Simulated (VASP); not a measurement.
VASP runs on NiGe (space group Pnma) share one base input (PBE GGA, plane waves, VASP's PBE PAW potentials (set 64)) and change the settings named in each case.

KPOINTS:
```
Automatic mesh
0
gamma
4 5 3
0 0 0
```

INCAR:
```
ALGO=Normal
EDIFF=1E-6
ENCUT=300
GGA=PE
ISIF=2
ISMEAR=-1
LASPH=.TRUE.
LCHARG=.FALSE.
LMAXMIX=4
LREAL=.FALSE.
LWAVE=.FALSE.
NELM=100
PREC=Accurate
SIGMA=0.05
SYSTEM=NiGe
```

**POSCAR**
```
NiGe
1
    5.2971390000     0.0000000000     0.0000000000
    0.0000000000     3.4298690000     0.0000000000
    0.0000000000     0.0000000000     5.7355290000
Ni Ge
4 4
Direct
  0.5055400000   0.2500000000   0.6907300000
  0.4944600000   0.7500000000   0.3092700000
  0.9944600000   0.7500000000   0.1907300000
  0.0055400000   0.2500000000   0.8092700000
  0.6896600000   0.2500000000   0.0869800000
  0.3103400000   0.7500000000   0.9130200000
  0.8103400000   0.7500000000   0.5869800000
  0.1896600000   0.2500000000   0.4130200000
```

POTCAR, in this order: Ni Ge_d (PBE.64 set). Program: vasp_std.

```csv
change,E(σ→0) (eV/atom),pressure (GPa),largest force (eV/Å),−TS (eV)
base run,-5.2900,7.23,0.120,-0.0202
"GGA removed, POTCAR Ni Ge_d (LDA.64 set)",-6.2860,-4.60,0.053,-0.0207
"GGA_COMPAT = .FALSE., LNONCOLLINEAR = .TRUE., LSORBIT = .TRUE., MAGMOM = 0.0 0.0 0.0 0.0 0.0 0.0 0.0 0.0 0.0 0.0 0.0 0.0 0.0 0.0 0.0 0.0 0.0 0.0 0.0 0.0 0.0 0.0 0.0 0.0, program vasp_ncl",-5.2978,7.29,0.119,-0.0203
KPOINTS 4×7×4 Γ-centred mesh,-5.2881,7.34,0.142,-0.0164
```
 Energies of different potentials or functionals have different zeros.  At 300 eV the pressure can carry a Pulay error.

Left out are runs that ran out of time, are held back, or changed the cell or the kind of run, fixed moments of cells without a moment, rows past the twelfth, gaps on odd meshes, pressures of charged cells and columns that move by less than the noise.

The structure comes from a computed database's NiGe entry; how it stands against other phases isn't given here. The cell was not relaxed at this level, forces remain on its atoms, its lattice was scaled by up to 2.5 %.
